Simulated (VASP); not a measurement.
Method: LDA (Ceperley-Alder, Perdew-Zunger), VASP's LDA PAW potentials (set 64) (plane waves; VASP).

Gaps are without spin-orbit coupling.

```json
{
 "volume_per_atom": "7.43 Å^3/atom",
 "band gap (over mesh and band path)": "2.52 eV",
 "smallest direct gap (over mesh and band path)": "2.52 eV"
}
```

Which relaxed crystal gives these values?
A) Na2Te, Fm-3m (225)
B) WN2, P-6m2 (187)
C) LiH, Fm-3m (225)
D) BP, F-43m (216)

C, LiH, Fm-3m (225)
